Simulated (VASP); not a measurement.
# KGaH6 (Pm-3) in VASP: further runs, part 2 of 2

VASP 6.6.1.

### Step 5. Relaxation of cell and atoms, PBE (species swapped into the Nb6PdRh type (Pm-3, No. 200))

INCAR reads:

```
PREC = Accurate
ENCUT = 600
EDIFF = 1E-7
ISMEAR = 0
SIGMA = 0.1
LREAL = False
LASPH = True
NELM = 60
ALGO = Normal
ISIF = 3
LWAVE = False
LCHARG = False
GGA = PE
IBRION = 2
NSW = 90
EDIFFG = -0.04
```

KPOINTS reads:

```
Automatic mesh
0
Gamma
  4 4 4
```

POSCAR reads:

```
KGaH6
1.0
    4.8317152300      0.0000000000      0.0000000000
    0.0000000000      4.8317152300      0.0000000000
    0.0000000000      0.0000000000      4.8317152300
K Ga H
1 1 6
Direct
    0.0000000000      0.0000000000      0.0000000000
    0.5000000000      0.5000000000      0.5000000000
    0.0000000000      0.5000000000      0.7519819700
    0.5000000000      0.2480180300      0.0000000000
    0.7519819700      0.0000000000      0.5000000000
    0.0000000000      0.5000000000      0.2480180300
    0.5000000000      0.7519819700      0.0000000000
    0.2480180300      0.0000000000      0.5000000000
```

Potentials or basis: VASP PAW PBE potentials, release 64 (K_sv, Ga_d, H).

Started as:

```console
> cat potpaw_PBE.64/K_sv/POTCAR potpaw_PBE.64/Ga_d/POTCAR potpaw_PBE.64/H/POTCAR > POTCAR
> mpirun -np 1 vasp_std > vasp.out
```

OUTCAR:

```text
PREC = Accurate
   ENCUT = 600
   EDIFF = 1E-7
   ISMEAR = 0
   LREAL = False
   LASPH = True
   NELM = 60
   ISIF = 3
   GGA = PE
   IBRION = 2
   NSW = 90
   EDIFFG = -0.04

 ion  position               nearest neighbor table
   1  0.000  0.000  0.000-
   2  0.500  0.500  0.500-
   3  0.000  0.500  0.752-
   4  0.500  0.248  0.000-
   5  0.752  0.000  0.500-
   6  0.000  0.500  0.248-
   7  0.500  0.752  0.000-
   8  0.248  0.000  0.500-

  LATTYP: Found a simple cubic cell.
[... 189 lines left out ...]
  --------------------------------------------------------------------------------------
  -------------------------------------------------------------------------------------
  Total       -4.6423281     -4.6423281     -4.6423281     -0.0000000      0.0000000      0.0000000
  in kB      -65.9390101    -65.9390101    -65.9390101     -0.0000000      0.0000000      0.0000000
  external PRESSURE =     -65.9390101 kB  Pullay stress =       0.0000000 kB
[... 596 lines left out ...]
      6      -9.7515      2.00000
[... 11 lines left out ...]
     18      17.9733      0.00000
     19      17.9733      0.00000

[... ionic steps 4 to 32 ...]

--------------------------------------- Ionic step       33  -------------------------------------------

 number of electron      27.9999992 magnetization

------------------------ aborting loop because EDIFF is reached ----------------------------------------
[... 79 lines left out ...]
--------------------------------------- Ionic step       35  -------------------------------------------

 number of electron      28.0000015 magnetization

 Free energy of the ion-electron system (eV)
  ---------------------------------------------------
  ext. energy  EPLUGINS =         0.00000000
  ---------------------------------------------------
  free energy    TOTEN  =       -22.42403576 eV

  energy without entropy =      -22.41462396  energy(sigma->0) =      -22.41932986

 E-fermi :   0.6808     XC(G=0):  -7.1654

 val. band max:        0.5797480686   @ k =   0.2500   0.2500   0.2500
 cond. band min:       0.7439745871   @ k =   0.5000   0.2500   0.0000
 fundamental gap:      0.1642265186
 Fermi energy:         0.6808469580
[... 275 lines left out ...]
  FREE ENERGIE OF THE ION-ELECTRON SYSTEM (eV)
  ---------------------------------------------------
  free  energy   TOTEN  =       -22.4240357649 eV

  energy  without entropy=      -22.4146239645  energy(sigma->0) =      -22.41932986

 reached required accuracy - stopping structural energy minimisation
```

OSZICAR:

```text
N       E                     dE             d eps       ncg     rms          rms(c)
DAV:   1     0.180136760283E+03    0.18014E+03   -0.14191E+04   418   0.181E+03
DAV:   2    -0.604463978284E+00   -0.18074E+03   -0.17570E+03   466   0.379E+02
DAV:   3    -0.150194997967E+02   -0.14415E+02   -0.14243E+02   501   0.998E+01
[... 416 lines left out ...]
DAV:   6    -0.224240396139E+02    0.39869E-05   -0.18071E-05   559   0.436E-02    0.112E-02
DAV:   7    -0.224240353049E+02    0.43090E-05   -0.78246E-06   475   0.322E-02    0.315E-03
DAV:   8    -0.224240354823E+02   -0.17744E-06   -0.29751E-07   450   0.566E-03    0.127E-03
DAV:   9    -0.224240357280E+02   -0.24565E-06   -0.74158E-08   258   0.235E-03    0.441E-04
DAV:  10    -0.224240357649E+02   -0.36897E-07   -0.94638E-09   221   0.939E-04
  35 F= -.22424036E+02 E0= -.22419330E+02  d E =-.500501E-02
```

CONTCAR:

```text
KGaH6
   1.00000000000000
     5.0192535433592251   -0.0000000000000001    0.0000000000000002
    -0.0000000000000002    5.0192535433592251    0.0000000000000003
     0.0000000000000000    0.0000000000000004    5.0192535433592251
  K               Ga              H
     1     1     6
Direct
     0.0000000000000000    0.0000000000000000    0.0000000000000000
     0.5000000000000000    0.5000000000000000    0.5000000000000000
     0.0000000000000000    0.5000000000000000    0.9222911376102585
     0.5000000000000000    0.0777088623897417    0.0000000000000000
     0.9222911376102585    0.0000000000000000    0.5000000000000000
     0.0000000000000000    0.5000000000000000    0.0777088623897417
     0.5000000000000000    0.9222911376102585    0.0000000000000000
     0.0777088623897417    0.0000000000000000    0.5000000000000000

  0.00000000E+00  0.00000000E+00  0.00000000E+00
  0.00000000E+00  0.00000000E+00  0.00000000E+00
  0.00000000E+00  0.00000000E+00  0.00000000E+00
  0.00000000E+00  0.00000000E+00  0.00000000E+00
  0.00000000E+00  0.00000000E+00  0.00000000E+00
  0.00000000E+00  0.00000000E+00  0.00000000E+00
  0.00000000E+00  0.00000000E+00  0.00000000E+00
  0.00000000E+00  0.00000000E+00  0.00000000E+00
```

It took 6.2 min on 1 thread of Intel Xeon 6975P-C (Granite Rapids), shared host; peak memory 0.27 GiB.

What came out:

| Quantity | Value |
| --- | --- |
| Free energy | -22.4240 eV |
| Relaxed volume | 15.81 Å³/atom |
| Relaxed cell | a = 5.019 Å, b = 5.019 Å, c = 5.019 Å, α = 90.00°, β = 90.00°, γ = 90.00° |
| Space group after relaxing (to 0.05 Å) | Pm-3 (No. 200) |
| Energy gained by relaxing | 912.5 meV/atom |
| Ionic steps | 35 |
| Pressure after relaxing | 0.0 GPa |
| Largest force after relaxing | 0.015 eV/Å |
| Band gap on the k mesh | none (metal or under the smearing width) |

Forces in eV/Å, atoms in the order of the input:
```
K    0.000  0.000  0.000
Ga   0.000  0.000  0.000
H    0.000  0.000 -0.015
H    0.000  0.015  0.000
H   -0.015  0.000  0.000
H    0.000  0.000  0.015
H    0.000 -0.015  0.000
H    0.015  0.000  0.000
```

The path:
```csv
step,energy change (eV),largest force (eV/Å),pressure (GPa),volume (Å³)
1,0.0000,0.1140,-6.59,112.80
2,-0.3814,0.1049,-6.55,103.59
3,-1.2167,0.0912,-3.17,78.99
4,2.3494,0.3233,60.76,42.11
5,-1.2768,0.0654,-1.74,75.01
6,-1.2970,0.0550,0.36,70.95
7,-1.2974,0.0574,-0.06,71.67
8,-1.2993,0.0708,-0.05,71.69
9,-1.3074,0.1126,-0.01,71.76
10,-1.3351,0.2022,0.11,71.91
11,-1.4410,0.3989,0.46,72.22
12,-1.9092,0.9516,1.87,72.82
13,-4.2576,2.1869,5.86,74.04
14,125.8676,434.7111,173.17,76.51
15,-4.4473,2.2026,6.25,74.09
16,-4.5588,7.0499,23.34,75.29
17,-5.2011,2.0200,8.19,74.38
18,-5.9218,0.1451,13.32,74.83
19,-5.9183,0.4077,14.34,74.90
20,-5.9612,0.3136,13.83,75.36
21,-6.0788,0.0436,12.35,76.76
22,-6.2670,0.4435,9.67,79.62
23,-6.4768,1.2328,5.30,85.54
24,-6.3776,2.2397,-0.50,98.25
25,-6.5036,1.7228,2.57,90.43
26,-6.6456,1.6051,2.20,92.86
27,-6.9944,1.0995,1.51,100.40
28,-7.2369,0.8996,1.78,116.69
29,-7.2493,0.4049,1.61,113.44
30,-7.2494,0.4865,1.64,114.00
31,-7.2812,0.1750,0.88,117.80
32,-7.2947,0.2326,-0.05,123.33
33,-7.2949,0.1905,0.05,122.72
34,-7.2990,0.0794,0.02,124.77
35,-7.2999,0.0150,0.01,126.45
```

Final structure:
```
CELL_PARAMETERS angstrom
5.01925 0.00000 0.00000
0.00000 5.01925 0.00000
0.00000 0.00000 5.01925
ATOMIC_POSITIONS crystal
K 0.00000 0.00000 0.00000
Ga 0.50000 0.50000 0.50000
H 0.00000 0.50000 0.92229
H 0.50000 0.07771 0.00000
H 0.92229 0.00000 0.50000
H 0.00000 0.50000 0.07771
H 0.50000 0.92229 0.00000
H 0.07771 0.00000 0.50000
```

### Step 6. Single point, PBE (species swapped into the Nb6PdRh type (Pm-3, No. 200))

INCAR reads:

```
SYSTEM = KGaH6
  PREC = Accurate
  ENCUT = 520
  EDIFF = 1E-7
  ISMEAR = 0
  SIGMA = 0.1
  LREAL = .False.
  LASPH = .True.
  NELM = 60
  ALGO = Normal
  ISIF = 2
  LWAVE = .False.
  LCHARG = .False.
  GGA = PE
  NBANDS = 24
```

KPOINTS reads:

```
regular mesh
0
Gamma
  4 4 4
  0 0 0
```

POSCAR is that of step 5.

Potentials or basis: VASP PAW PBE potentials, release 64 (K_sv, Ga_d, H).

Started as:

```console
> cat potpaw_PBE.64/K_sv/POTCAR potpaw_PBE.64/Ga_d/POTCAR potpaw_PBE.64/H/POTCAR > POTCAR
> mpirun -np 1 vasp_std > vasp.out
```

It took 12 s on 1 thread of Intel Xeon 6975P-C (Granite Rapids), shared host; peak memory 0.22 GiB.

The run converged. Its results:

```
Free energy            : -15.1236 eV
Pressure               : -6.6 GPa
Largest force          : 0.114 eV/Å
Band gap on the k mesh : none (metal or under the smearing width)
```

Forces on the atoms (eV/Å):
```
K    0.000  0.000  0.000
Ga   0.000  0.000  0.000
H    0.000  0.000  0.114
H    0.000 -0.114  0.000
H    0.114  0.000  0.000
H    0.000  0.000 -0.114
H    0.000  0.114  0.000
H   -0.114  0.000  0.000
```

Levels at points of the mesh, in eV from the Fermi level:
| k point | band 9 | band 10 | band 11 | band 12 | band 13 | band 14 | band 15 | band 16 | band 17 | band 18 |
| --- | --- | --- | --- | --- | --- | --- | --- | --- | --- | --- |
| (0.00, 0.00, 0.00) | -11.84 | -6.10 | -1.35 | -1.35 | -0.17 | 0.15 | 0.15 | 0.15 | 4.41 | 4.41 |
| (0.50, 0.00, 0.00) | -11.83 | -5.20 | -3.60 | -0.58 | -0.46 | 0.02 | 0.47 | 0.74 | 2.74 | 4.79 |
| (0.50, 0.50, 0.00) | -11.82 | -4.54 | -2.74 | -2.66 | -1.46 | 0.37 | 0.42 | 0.53 | 3.30 | 5.27 |
| (0.50, 0.50, 0.50) | -11.89 | -3.71 | -2.09 | -2.09 | -2.09 | -0.95 | -0.95 | -0.95 | 6.32 | 6.46 |

### Step 7. The runs side by side

| task | cell | k mesh | cutoff (eV) | gap on the mesh (eV) | pressure (GPa) | relaxed volume (Å³/atom) | largest force (eV/Å) |
| --- | --- | --- | --- | --- | --- | --- | --- |
| single point | species swapped into the Nb6PdRh type (Pm-3, No. 200) | 8 × 8 × 8 | 520 | none | -0.1 | - | 0.01 |
| relaxation of cell and atoms | relaxed from: species swapped into the Nb6PdRh type (Pm-3, No. 200) | 8 × 8 × 8 | 600 | none | 0.0 | 16.24 | - |
| single point | species swapped into the Nb6PdRh type (Pm-3, No. 200) | 4 × 4 × 4 | 520 | none | -6.6 | - | 0.11 |
| relaxation of cell and atoms | relaxed from: species swapped into the Nb6PdRh type (Pm-3, No. 200) | 4 × 4 × 4 | 600 | none | 0.0 | 15.81 | 0.01 |

Alike in all rows: level PBE; potentials or basis VASP PAW PBE potentials, release 64 (K_sv, Ga_d, H); no spin polarisation; smearing gaussian 0.1 eV.

Absolute energies hang on the potentials; compare differences alone.
